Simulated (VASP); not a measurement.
A convergence study with VASP on C (diamond): a few settings are varied, all else stays as given below, so the limit is that of these other settings. The cell's lengths are 1 % over those of the tabulated start and one atom is moved, so it is off equilibrium.

```
CELL_PARAMETERS angstrom
      0.00000     1.80133     1.80133
      1.80133     0.00000     1.80133
      1.80133     1.80133     0.00000
ATOMIC_POSITIONS crystal
  C  0.00000 0.00000 0.00000
  C  0.23318 0.26682 0.26682
```

Calculation: PBE GGA, VASP's PBE PAW potentials (set 64) (plane waves; VASP 6.6.1). The last row used: LREAL = Auto, 700 eV cut-off, 10×10×10 Γ-centred mesh, Gaussian smearing of 0.050 eV, potentials C.

Gaps are read on the run's mesh, which can miss a band edge.

```csv
setting,E (eV/atom),pressure (GPa),largest force (eV/Å),gap on the mesh (eV),plane waves
"ENCUT = 400, LREAL = .FALSE., PREC = Normal",-9.0617,-13.16,2.102,3.102,222
"ENCUT = 500, LREAL = .FALSE., PREC = Normal",-9.0566,-8.89,2.108,3.134,307
"ENCUT = 600, LREAL = .FALSE., PREC = Normal",-9.0586,…,2.109,3.134,396
"ENCUT = 700, LREAL = .FALSE., PREC = Normal",-9.0614,-9.83,2.104,3.136,531
"ENCUT = 500, LREAL = .FALSE., PREC = Accurate",-9.0565,-8.91,2.108,3.134,307
"ENCUT = 600, LREAL = .FALSE., PREC = Accurate",-9.0586,-9.61,2.109,3.134,396
"ENCUT = 400, LREAL = Auto, PREC = Normal",-9.0616,-12.98,2.100,3.102,222
"ENCUT = 500, LREAL = Auto, PREC = Normal",…,…,…,3.134,307
"ENCUT = 600, LREAL = Auto, PREC = Normal",-9.0587,-9.59,2.109,3.134,396
"ENCUT = 700, LREAL = Auto, PREC = Normal",-9.0611,-9.88,2.098,3.136,531
"ENCUT = 400, LREAL = Auto, PREC = Accurate",-9.0600,-13.24,2.104,3.102,222
"ENCUT = 500, LREAL = Auto, PREC = Accurate",-9.0566,-8.95,2.104,3.133,307
"ENCUT = 600, LREAL = Auto, PREC = Accurate",-9.0588,-9.60,2.109,3.134,396
"ENCUT = 700, LREAL = Auto, PREC = Accurate",-9.0616,-9.83,2.103,3.136,531
```

Task: Complete the blanks.

Result: 
- ENCUT = 500, LREAL = Auto, PREC = Normal, E (eV/atom): -9.0554
- ENCUT = 500, LREAL = Auto, PREC = Normal, pressure (GPa): -8.94
- ENCUT = 500, LREAL = Auto, PREC = Normal, largest force (eV/Å): 2.121
- ENCUT = 600, LREAL = .FALSE., PREC = Normal, pressure (GPa): -9.62

Left out are rungs that failed or repeat a setting and relaxations that didn't move; long series are thinned to 24 rows.

The compound is C in the diamond structure. The cell was not relaxed at this level, it is distorted from the ideal structure.
